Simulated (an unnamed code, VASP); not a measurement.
# Cross-check of PtSe2 between VASP and the unnamed code

One calculation is typed for both programs; each brings its own data sets. How far apart do they land? The cell is taken from a series of runs on this material, whose earlier steps may have relaxed, scaled, displaced or heated it; both programs get it as it stands.

Method: plane waves, with VASP 6.6.1 beside it; PBE, in the unnamed code.

## Step 1: Set-up

The cell holds 3 atoms: 1 Pt and 2 Se. Cell: a = 3.563 Å, b = 3.563 Å, c = 30.460 Å, α = 90.0°, β = 90.0°, γ = 120.0°. Vacuum lies along c.

Coordinates:

```
Pt Se
1.0
     3.56294    0.00000    0.00000
    -1.78147    3.08560    0.00000
     0.00000    0.00000   30.46000
Pt Se
1 2
Direct
  0.33333 0.66667 0.32830
  0.66667 0.33333 0.37809
  0.66667 0.33333 0.27851
```

## Step 2: VASP: zone-centre phonons, PBE

Second derivatives magnify differences that forces hide, and they need a tight electronic threshold.

Lines of VASP's logs that name or quote its potential files are left out.

Contents of INCAR:

```
SYSTEM = PtSe2
PREC = Accurate
ENCUT = 500
EDIFF = 1E-08
NELM = 120
ISMEAR = 1
SIGMA = 0.2
LREAL = .FALSE.
ALGO = Normal
GGA = PE
NBANDS = 17
LASPH = .TRUE.
LORBIT = 11
LWAVE = .FALSE.
LCHARG = .FALSE.
ISIF = 2
IBRION = 8
GGA_COMPAT = .FALSE.
NELMDL = -8
KPAR = 2
```

Contents of POSCAR:

```
PtSe2
1.0
    3.5629392304      0.0000000000      0.0000000000
   -1.7814696152      3.0855958857      0.0000000000
    0.0000000000      0.0000000000     30.4600000000
Pt Se
1 2
Direct
    0.3333333333      0.6666666667      0.3282994091
    0.6666666666      0.3333333334      0.3780927269
    0.6666666666      0.3333333334      0.2785060913
```

Contents of KPOINTS:

```
Automatic mesh
0
Gamma
15 15 1
0 0 0
```

PAW data sets: Pt and Se (PBE family, release 64).

On the command line:

```console
$ mpirun -np 2 vasp_std
```

Numbers of over 12 decimals in the logs are rounded to 6 here.

The log of the run:

```text
[banner, memory and clock lines left out]
running    2 mpi-ranks, on    1 nodes
 distrk:  each k-point on    1 cores,    2 groups
 distr:  one band on    1 cores,    1 groups

 POSCAR found type information on POSCAR PtSe
 POSCAR found :  2 types and       3 ions
 LDA part: xc-table for (Slater+PW92), standard interpolation
 POSCAR, INCAR and KPOINTS ok, starting setup
 FFT: planning ... GRIDC
 FFT: planning ... GRID_SOFT
 FFT: planning ... GRID
 WAVECAR not read
 entering main loop
       N       E                     dE             d eps       ncg     rms          rms(c)
DAV:   1     0.170651348760E+03    0.17065E+03   -0.67662E+03   918   0.880E+02
DAV:   2     0.521709239581E+01   -0.16543E+03   -0.15783E+03  1515   0.158E+02
DAV:   3    -0.131764073644E+02   -0.18393E+02   -0.18111E+02  1148   0.662E+01
DAV:   4    -0.135030721708E+02   -0.32666E+00   -0.32508E+00  1188   0.102E+01
DAV:   5    -0.135082866910E+02   -0.52145E-02   -0.52123E-02  1282   0.126E+00
DAV:   6    -0.135084292450E+02   -0.14255E-03   -0.14255E-03  1266   0.188E-01
DAV:   7    -0.135084335887E+02   -0.43438E-05   -0.43439E-05  1403   0.260E-02
DAV:   8    -0.135084336511E+02   -0.62359E-07   -0.62188E-07  1305   0.255E-03    0.130E+01
DAV:   9    -0.131344760437E+02    0.37396E+00   -0.39138E+00  1219   0.163E+01    0.843E+00
DAV:  10    -0.130513718195E+02    0.83104E-01   -0.19537E+00  1116   0.131E+01    0.353E+00
DAV:  11    -0.129166150073E+02    0.13476E+00   -0.36083E-01  1070   0.540E+00    0.412E-01
DAV:  12    -0.129170015942E+02   -0.38659E-03   -0.29102E-02  1158   0.116E+00    0.212E-01
DAV:  13    -0.129169051185E+02    0.96476E-04   -0.97008E-04  1215   0.224E-01    0.125E-01
DAV:  14    -0.129168621657E+02    0.42953E-04   -0.14725E-04  1198   0.832E-02    0.473E-02
[...]
DAV:  22    -0.129169340005E+02   -0.23117E-05   -0.71032E-08   998   0.124E-03    0.180E-04
DAV:  23    -0.129169349351E+02   -0.93464E-06   -0.18388E-08   969   0.290E-04    0.146E-04
DAV:  24    -0.129169355580E+02   -0.62293E-06   -0.17531E-08   940   0.255E-04    0.120E-04
DAV:  25    -0.129169356784E+02   -0.12032E-06   -0.18683E-10  1019   0.143E-04    0.388E-05
DAV:  26    -0.129169358702E+02   -0.19189E-06   -0.11724E-09   937   0.105E-04    0.326E-05
DAV:  27    -0.129169358982E+02   -0.27959E-07    0.62298E-10   980   0.677E-05    0.204E-05
DAV:  28    -0.129169359473E+02   -0.49071E-07    0.59767E-10   920   0.440E-05    0.154E-05
DAV:  29    -0.129169359527E+02   -0.54586E-08    0.81138E-10   951   0.222E-05
   1 F= -.12916936E+02 E0= -.12919293E+02  d E =0.707187E-02
 Linear response reoptimize wavefunctions to high precision
DAV:   1    -0.129169359569E+02   -0.42030E-08    0.80911E-10   767   0.163E-05
DAV:   2    -0.129169359570E+02   -0.66393E-10    0.83264E-10   967   0.389E-06
 Linear response DOF=           4
 Linear response progress:
  Degree of freedom:   1/  4
       N       E                     dE             d eps       ncg     rms          rms(c)
RMM:   1    -0.256248999670E+00   -0.25625E+00   -0.27634E-01  6922   0.326E+00
RMM:   2    -0.250907454095E+00    0.53415E-02   -0.71103E-03  5946   0.486E-01    0.182E-01
RMM:   3    -0.250938054155E+00   -0.30600E-04   -0.37050E-04  5892   0.114E-01    0.110E-01
RMM:   4    -0.251569747219E+00   -0.63169E-03   -0.55191E-04  6155   0.128E-01    0.225E-02
RMM:   5    -0.251540475400E+00    0.29272E-04   -0.32130E-05  6167   0.351E-02    0.857E-03
RMM:   6    -0.251540601712E+00   -0.12631E-06   -0.47719E-06  6333   0.114E-02    0.165E-03
RMM:   7    -0.251527372985E+00    0.13229E-04   -0.43690E-06  6570   0.530E-03    0.991E-04
RMM:   8    -0.251519203234E+00    0.81698E-05   -0.35081E-06  6419   0.161E-03    0.176E-04
RMM:   9    -0.251517884784E+00    0.13184E-05   -0.81315E-07  6947   0.432E-04    0.871E-05
RMM:  10    -0.251517179491E+00    0.70529E-06   -0.27408E-07  6673   0.188E-04    0.251E-05
RMM:  11    -0.251517491345E+00   -0.31185E-06   -0.13818E-07  7181   0.731E-05    0.149E-05
RMM:  12    -0.251517711470E+00   -0.22013E-06    0.18450E-08  6848   0.481E-05    0.377E-06
RMM:  13    -0.251517775253E+00   -0.63783E-07   -0.42319E-09  7067   0.379E-05    0.141E-06
RMM:  14    -0.251517758870E+00    0.16383E-07   -0.28401E-09  6611   0.326E-05    0.488E-07
RMM:  15    -0.251517758419E+00    0.45047E-09    0.17868E-09  5539   0.317E-05    0.166E-07
 first order change of Fermi-energy  -0.16878E-04
 force on displaced ion       1 direction 1 :  -4.835  -0.001   0.000
 Linear response progress:
  Degree of freedom:   2/  4
       N       E                     dE             d eps       ncg     rms          rms(c)
RMM:   1    -0.294318588302E+00   -0.29432E+00   -0.26025E-01  1744   0.323E+00
RMM:   2    -0.287433034524E+00    0.68856E-02   -0.75071E-03  1452   0.545E-01    0.239E-01
RMM:   3    -0.287583707134E+00   -0.15067E-03   -0.14555E-03  1638   0.162E-01    0.158E-01
RMM:   4    -0.287267109912E+00    0.31660E-03   -0.73355E-04  1616   0.106E-01    0.109E-01
RMM:   5    -0.287613440611E+00   -0.34633E-03   -0.20635E-04  1612   0.783E-02    0.816E-03
RMM:   6    -0.287610442782E+00    0.29978E-05   -0.51837E-06  1622   0.135E-02    0.458E-03
RMM:   7    -0.287605556549E+00    0.48862E-05   -0.24240E-06  1600   0.801E-03    0.112E-03
RMM:   8    -0.287601985629E+00    0.35709E-05   -0.26446E-07  1593   0.241E-03    0.706E-04
RMM:   9    -0.287598343837E+00    0.36418E-05   -0.15606E-07  1638   0.105E-03    0.156E-04
RMM:  10    -0.287599003097E+00   -0.65926E-06   -0.85539E-08  1646   0.281E-04    0.110E-04
RMM:  11    -0.287599406614E+00   -0.40352E-06   -0.40396E-07  1648   0.183E-04    0.750E-05
RMM:  12    -0.287599799119E+00   -0.39251E-06   -0.11037E-06  1670   0.342E-04    0.407E-05
RMM:  13    -0.287599525986E+00    0.27313E-06    0.13613E-06  1703   0.140E-04    0.204E-05
RMM:  14    -0.287599400963E+00    0.12502E-06    0.11831E-07  1741   0.151E-04    0.140E-05
RMM:  15    -0.287599406172E+00   -0.52091E-08    0.78837E-07  1754   0.103E-04    0.574E-06
RMM:  16    -0.287599430041E+00   -0.23869E-07    0.10878E-08  1712   0.617E-05    0.369E-06
RMM:  17    -0.287599472375E+00   -0.42334E-07    0.54556E-08  1695   0.500E-05    0.299E-06
RMM:  18    -0.287599444586E+00    0.27789E-07   -0.20350E-08  1640   0.438E-05    0.962E-07
RMM:  19    -0.287599440734E+00    0.38513E-08   -0.31125E-09  1596   0.385E-05    0.107E-06
 first order change of Fermi-energy   0.18378E-03
 force on displaced ion       1 direction 3 :   0.000  -0.000  -6.178
 Linear response progress:
  Degree of freedom:   3/  4
       N       E                     dE             d eps       ncg     rms          rms(c)
RMM:   1    -0.733193756112E-01   -0.73319E-01    0.49406E-02  9247   0.148E+00
RMM:   2    -0.726116709429E-01    0.70770E-03   -0.20728E-03  5914   0.232E-01    0.914E-02
RMM:   3    -0.725649399219E-01    0.46731E-04   -0.87352E-05  6223   0.516E-02    0.526E-02
RMM:   4    -0.725807862745E-01   -0.15846E-04   -0.27168E-05  6580   0.336E-02    0.767E-03
RMM:   5    -0.725901323419E-01   -0.93461E-05   -0.13123E-06  6845   0.711E-03    0.178E-03
RMM:   6    -0.725894335825E-01    0.69876E-06    0.17318E-07  6987   0.210E-03    0.770E-04
RMM:   7    -0.725892476209E-01    0.18596E-06   -0.29173E-07  6897   0.716E-04    0.409E-04
RMM:   8    -0.725888390371E-01    0.40858E-06    0.32292E-07  6854   0.442E-04    0.760E-05
RMM:   9    -0.725889150690E-01   -0.76032E-07    0.44271E-08  7053   0.129E-04    0.330E-05
RMM:  10    -0.725889732111E-01   -0.58142E-07    0.30719E-08  6944   0.712E-05    0.145E-05
RMM:  11    -0.725890012654E-01   -0.28054E-07    0.18878E-08  6950   0.504E-05    0.435E-06
RMM:  12    -0.725890078899E-01   -0.66245E-08   -0.28460E-09  7030   0.380E-05    0.191E-06
 first order change of Fermi-energy   0.43657E-04
 force on displaced ion       2 direction 1 :  -2.809   0.000   0.001
 Linear response progress:
  Degree of freedom:   4/  4
       N       E                     dE             d eps       ncg     rms          rms(c)
RMM:   1    -0.118840758409E+00   -0.11884E+00    0.55062E-02  2019   0.146E+00
RMM:   2    -0.117941934300E+00    0.89882E-03   -0.21211E-03  1475   0.254E-01    0.219E-01
RMM:   3    -0.117764283907E+00    0.17765E-03   -0.36482E-04  1626   0.835E-02    0.131E-01
RMM:   4    -0.117820084872E+00   -0.55801E-04   -0.64211E-04  1682   0.980E-02    0.983E-02
RMM:   5    -0.117545778223E+00    0.27431E-03   -0.16206E-04  1640   0.514E-02    0.797E-03
RMM:   6    -0.117559315501E+00   -0.13537E-04   -0.42345E-06  1613   0.113E-02    0.289E-03
RMM:   7    -0.117563546386E+00   -0.42309E-05   -0.36658E-07  1632   0.293E-03    0.105E-03
RMM:   8    -0.117563848225E+00   -0.30184E-06   -0.81516E-08  1653   0.859E-04    0.345E-04
RMM:   9    -0.117564342717E+00   -0.49449E-06   -0.41155E-08  1644   0.479E-04    0.174E-04
RMM:  10    -0.117564992942E+00   -0.65023E-06   -0.53629E-08  1651   0.231E-04    0.117E-04
RMM:  11    -0.117566763381E+00   -0.17704E-05   -0.23700E-07  1634   0.441E-04    0.763E-05
RMM:  12    -0.117567581944E+00   -0.81856E-06    0.77712E-08  1689   0.230E-04    0.566E-05
RMM:  13    -0.117568040487E+00   -0.45854E-06    0.21394E-08  1701   0.163E-04    0.218E-05
RMM:  14    -0.117568118903E+00   -0.78416E-07    0.18052E-07  1724   0.111E-04    0.129E-05
RMM:  15    -0.117568160114E+00   -0.41212E-07    0.39601E-08  1746   0.930E-05    0.662E-06
RMM:  16    -0.117568187320E+00   -0.27206E-07    0.92844E-08  1733   0.688E-05    0.304E-06
RMM:  17    -0.117568197552E+00   -0.10231E-07    0.34587E-08  1649   0.583E-05    0.189E-06
RMM:  18    -0.117568201501E+00   -0.39496E-08    0.59169E-08  1625   0.547E-05    0.997E-07
 first order change of Fermi-energy  -0.71665E+00
 force on displaced ion       2 direction 3 :  -0.000   0.000  -7.070
 Linear response finished
```

Parts of OUTCAR (step 2):

```text
ion  position               nearest neighbor table
   1  0.333  0.667  0.328-   3 2.56   2 2.56   3 2.56   2 2.56   3 2.56   2 2.56
   2  0.667  0.333  0.378-   1 2.56   1 2.56   1 2.56
   3  0.667  0.333  0.279-   1 2.56   1 2.56   1 2.56

  LATTYP: Found a hexagonal cell.
 ALAT       =     3.5629392304
 C/A-ratio  =     8.5491213940

 Subroutine GETGRP returns: Found 12 space group operations
 (whereof  6 operations were pure point group operations)

The static configuration has the point symmetry C_3v.
 The point group associated with its full space group is D_3h.

 Found     27 irreducible k-points:

   k-points           NKPTS =     27   k-points in BZ     NKDIM =     27   number of bands    NBANDS=     17

   dimension x,y,z NGX =    28 NGY =   28 NGZ =  224
   dimension x,y,z NGXF=    56 NGYF=   56 NGZF=  448

   ENCUT  =  500.0 eV  36.75 Ry    6.06 a.u.   6.50  6.50 55.54*2*pi/ulx,y,z

   NELECT =      22.0000    total number of electrons

 k-points in reciprocal lattice and weights: Automatic mesh
   0.00000000  0.00000000  0.00000000       0.004
   0.06666667  0.00000000  0.00000000       0.027
   0.13333333  0.00000000  0.00000000       0.027
   0.20000000  0.00000000  0.00000000       0.027
   0.26666667  0.00000000  0.00000000       0.027
   0.33333333 -0.00000000  0.00000000       0.027
   0.40000000  0.00000000  0.00000000       0.027
   0.46666667  0.00000000  0.00000000       0.027
   0.06666667  0.06666667  0.00000000       0.027
[...]
0.33333333  0.26666667  0.00000000       0.053
   0.33333333  0.33333333  0.00000000       0.009

 average (electrostatic) potential at core
       1 -77.3277       2 -62.0199       3 -62.0199

  Total        0.8323954      0.8323954     -0.0102983      0.0000000      0.0000000     -0.0000000
  in kB        3.9825651      3.9825651     -0.0492719      0.0000000      0.0000000     -0.0000000
  external PRESSURE =       2.6386195 kB  Pullay stress =       0.0000000 kB

  energy-cutoff  :      500.00
  volume of cell :      334.87
      direct lattice vectors                 reciprocal lattice vectors
     3.562939230  0.000000000  0.000000000     0.280667150  0.162043255  0.000000000
    -1.781469615  3.085595886  0.000000000     0.000000000  0.324086509  0.000000000
     0.000000000  0.000000000 30.460000000     0.000000000  0.000000000  0.032829941

 POSITION                                       TOTAL-FORCE (eV/Angst)
 -----------------------------------------------------------------------------------
     -0.00000      2.05706     10.00000         0.000000      0.000000     -0.000000
      1.78147      1.02853     11.51670        -0.000000     -0.000000      0.000817
      1.78147      1.02853      8.48330        -0.000000      0.000000     -0.000817
 -----------------------------------------------------------------------------------
    total drift:                                0.000001     -0.000000     -0.000011

 Eigenvectors and eigenvalues of the dynamical matrix
 ----------------------------------------------------

   1 f  =    5.847791 THz    36.742756 2PiTHz  195.061318 cm-1    24.184510 meV
             X         Y         Z           dx          dy          dz
     -0.000000  2.057064 10.000000     0.000000   -0.000000    0.000000
      1.781470  1.028532 11.516704     0.000000    0.000000   -0.707107
      1.781470  1.028532  8.483296    -0.000000   -0.000000    0.707107

   2 f  =    4.160870 THz    26.143514 2PiTHz  138.791667 cm-1    17.207966 meV
             X         Y         Z           dx          dy          dz
     -0.000000  2.057064 10.000000     0.000000   -0.000000    0.668634
      1.781470  1.028532 11.516704     0.000000    0.000000   -0.525799
      1.781470  1.028532  8.483296    -0.000000    0.000000   -0.525799

   3 f  =    3.679078 THz    23.116328 2PiTHz  122.720826 cm-1    15.215436 meV
             X         Y         Z           dx          dy          dz
     -0.000000  2.057064 10.000000     0.000002    0.668941    0.000000
      1.781470  1.028532 11.516704    -0.000001   -0.525604   -0.000000
      1.781470  1.028532  8.483296    -0.000001   -0.525604   -0.000000

   4 f  =    3.679078 THz    23.116328 2PiTHz  122.720826 cm-1    15.215436 meV
             X         Y         Z           dx          dy          dz
     -0.000000  2.057064 10.000000     0.668941   -0.000002   -0.000000
      1.781470  1.028532 11.516704    -0.525604    0.000001    0.000000
      1.781470  1.028532  8.483296    -0.525604    0.000001    0.000000

   5 f  =    3.147904 THz    19.778866 2PiTHz  105.002782 cm-1    13.018680 meV
             X         Y         Z           dx          dy          dz
     -0.000000  2.057064 10.000000     0.000000    0.000000    0.000000
      1.781470  1.028532 11.516704    -0.000003   -0.707107    0.000000
      1.781470  1.028532  8.483296     0.000003    0.707107    0.000000

   6 f  =    3.147904 THz    19.778866 2PiTHz  105.002782 cm-1    13.018680 meV
             X         Y         Z           dx          dy          dz
     -0.000000  2.057064 10.000000     0.000000    0.000000    0.000000
      1.781470  1.028532 11.516704    -0.707107    0.000003   -0.000000
      1.781470  1.028532  8.483296     0.707107   -0.000003   -0.000000

   7 f/i=    0.000431 THz     0.002706 2PiTHz    0.014367 cm-1     0.001781 meV
             X         Y         Z           dx          dy          dz
     -0.000000  2.057064 10.000000     0.677642    0.305483   -0.000000
      1.781470  1.028532 11.516704     0.431221    0.194396   -0.000000
      1.781470  1.028532  8.483296     0.431221    0.194396   -0.000000

   8 f/i=    0.000431 THz     0.002706 2PiTHz    0.014367 cm-1     0.001781 meV
             X         Y         Z           dx          dy          dz
     -0.000000  2.057064 10.000000     0.305483   -0.677642   -0.000000
      1.781470  1.028532 11.516704     0.194396   -0.431221   -0.000000
      1.781470  1.028532  8.483296     0.194396   -0.431221   -0.000000

   9 f/i=    0.001231 THz     0.007734 2PiTHz    0.041059 cm-1     0.005091 meV
             X         Y         Z           dx          dy          dz
     -0.000000  2.057064 10.000000    -0.000000    0.000000   -0.743592
      1.781470  1.028532 11.516704    -0.000000    0.000000   -0.472796
      1.781470  1.028532  8.483296    -0.000000    0.000000   -0.472796

 ELASTIC MODULI CONTR FROM IONIC RELAXATION (kBar)
 Direction    XX          YY          ZZ          XY          YZ          ZX
 --------------------------------------------------------------------------------
 XX        -157.1849    -82.7326   -171.0157      0.0000     -0.0000      0.0000
 YY         -82.7326   -157.1849   -171.0157      0.0000      0.0000     -0.0000
 ZZ        -171.0157   -171.0157   -243.8034      0.0000      0.0000      0.0000
 XY           0.0000      0.0000      0.0000    -37.2261      0.0000     -0.0000
 YZ          -0.0000      0.0000      0.0000      0.0000    -65.2866     -0.0000
 ZX           0.0000     -0.0000      0.0000     -0.0000     -0.0000    -69.3274
 --------------------------------------------------------------------------------
```

(Continued in part 2 of 2.)

[Lines on the potential files, build, host, timing and source positions are cut from VASP's logs without a mark.]

[Logs are printed without paths, hosts, clocks, repeated set-up lines and the standing remarks that a program may print on its own settings, such as how far it seeks lower states.]

[Hosts, paths, dates, database ids (printed as entryN), source tags and the programs' standing remarks are cut or masked in the printed files.]

[VASP runs that did not converge can be left out without a line of their own.]
